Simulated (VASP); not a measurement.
VASP runs on Ba (space group Cmcm) share one base input (PBEsol GGA, plane waves, VASP's PBE PAW potentials (set 64)) and change the settings named in each case.

### KPOINTS
```
Automatic mesh
0
Gamma
  6 6 3
```

File POSCAR:
```
Ba
1
    2.1564860000    -3.9120800000     0.0000000000
    2.1564860000     3.9120800000     0.0000000000
    0.0000000000     0.0000000000     7.2692680000
Ba
2
Direct
  0.6496000000   0.3504000000   0.7500000000
  0.3504000000   0.6496000000   0.2500000000
```

### INCAR
```
NELM  =  100   # most electronic steps
LMAXMIX  =  4   # l cut-off of mixed one-centre charges
LASPH  =  .True.   # aspherical one-centre terms
EDIFF  =  1E-6   # SCF stop (eV)
ISMEAR  =  0   # Gaussian
ISIF  =  2
PREC  =  Accurate
LCHARG  =  .False.
LWAVE  =  .False.
SYSTEM  =  Ba
ALGO  =  Normal
ENCUT  =  300   # plane-wave cut-off (eV)
SIGMA  =  0.272   # width (eV)
GGA  =  PS   # PBEsol
LREAL  =  .False.   # projection in real space or not
```

POTCAR, in this order: Ba_sv (PBE.64 set). Program: vasp_std.

| change | E(σ→0) (eV/atom) | pressure (GPa) | largest force (eV/Å) | −TS (eV) |
|---|---|---|---|---|
| base run | -2.1321 | -0.33 | 0.048 | -0.1191 |
| GGA removed, POTCAR Ba_sv (LDA.64 set) | -2.2125 | -1.00 | 0.050 | -0.1203 |
| GGA_COMPAT = .FALSE., LNONCOLLINEAR = .TRUE., LSORBIT = .TRUE., MAGMOM = 0.0 0.0 0.0 0.0 0.0 0.0, program vasp_ncl | -2.3323 | -0.36 | 0.048 | -0.1188 |
| KPOINTS 4×4×2 Γ-centred mesh | -2.1573 | -0.37 | 0.072 | -0.0873 |
 Energies of different potentials or functionals have different zeros.  Unless said otherwise, spin-orbit coupling is left out, though it shifts the bands of the heavy elements here. At 300 eV the pressure can carry a Pulay error.

Left out are runs that ran out of time, are held back, or changed the cell or the kind of run, fixed moments of cells without a moment, rows past the twelfth, gaps on odd meshes, pressures of charged cells and columns that move by less than the noise.

The structure comes from a computed database's Ba entry (Cmcm); how it stands against other phases isn't given here. The cell was not relaxed at this level, its lattice was scaled by up to 2.5 %.
